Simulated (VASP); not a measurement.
WSi2 (MoSi2 type): the formation energy from VASP (plane waves, PAW) at several levels of theory. The references are the elements' solids at the same level; no temperature or zero-point terms are added.   Spin-orbit coupling is left out.

```tsv
level	formation energy (eV/atom)
LDA	-0.444
PBE	-0.338
PBEsol	-0.448
r2SCAN	-0.304
```

The cell of the LDA run:

```
CELL_PARAMETERS angstrom
     -1.59453     1.59453     3.89056
      1.59453    -1.59453     3.89056
      1.59453     1.59453    -3.89056
ATOMIC_POSITIONS crystal
  Si 0.66537 0.66537 0.00000
  Si 0.33463 0.33463 0.00000
  W  0.00000 0.00000 0.00000
```

Only levels that ran to the end are used. Left out are those held back, those with too coarse a band path, GW runs whose mesh misses a band edge, hybrids' fits of cells that aren't cubic and levels without matching references; a question may draw on a part of the rest.
